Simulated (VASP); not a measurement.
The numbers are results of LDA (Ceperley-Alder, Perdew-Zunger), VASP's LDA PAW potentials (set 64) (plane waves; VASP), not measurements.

The input files of a VASP run:

**INCAR**
```
! general
SYSTEM =HfRh
PREC   =Accurate
ENCUT  =400
LREAL  =.FALSE.
LASPH  =.TRUE.

! electronic loop
EDIFF  =1E-6
NELM   =100
ALGO   =Normal
LMAXMIX=6

! smearing
ISMEAR =1
SIGMA  =0.1

! ions
IBRION =2
NSW    =60
ISIF   =3
EDIFFG =-0.01

! output
LWAVE  =.FALSE.
LCHARG =.FALSE.
```

**POSCAR**
```
HfRh
1.0
  3.1991471006   0.0000000000   0.0000000000
  0.0000000000   3.1991471006   0.0000000000
  0.0000000000   0.0000000000   3.1991471006
Hf Rh
1 1
Cartesian
  0.0000000000   0.0000000000   0.0000000000
  1.5995735503   1.5995735503   1.5995735503
```

File KPOINTS:
```
Automatic mesh
0
Gamma
10 10 10
0 0 0
```

POTCAR, in this order: Hf_pv Rh_pv (LDA.64 set). Program: vasp_std.

Unless said otherwise, spin-orbit coupling is left out, though it shifts the bands of the heavy elements here.

Question: Estimate the energy per atom (σ→0) and band gap (on the k-mesh).

Answer: 
```json
{
 "energy per atom (σ→0)": "-10.537 eV/atom",
 "band gap (on the k-mesh)": "none (metal, semimetal or under 0.01 eV)"
}
```

**OSZICAR**
```
...
   2 F= -.21072524E+02 E0= -.21073277E+02  d E =0.106335E-03
       N       E                     dE             d eps       ncg     rms          rms(c)
DAV:   1    -0.210758685613E+02   -0.33445E-02   -0.52942E-02  1792   0.251E+00    0.837E-01
DAV:   2    -0.210757217295E+02    0.14683E-03   -0.71455E-02  2088   0.179E+00    0.711E-01
DAV:   3    -0.210727187016E+02    0.30030E-02   -0.21134E-02  2088   0.903E-01    0.732E-02
DAV:   4    -0.210726539527E+02    0.64749E-04   -0.51690E-04  1912   0.190E-01    0.463E-02
DAV:   5    -0.210726537969E+02    0.15583E-06   -0.99915E-06  2288   0.218E-02
   3 F= -.21072654E+02 E0= -.21073378E+02  d E =-.233904E-04
```

The structure comes from a computed database's HfRh entry (Pm-3m); how it stands against other phases isn't given here. This run relaxes it. Symmetry was kept, so distortions that lower it aren't found. The start is the result of an earlier pass. The electron count is odd and the run is not spin-polarised, which forces a metal.
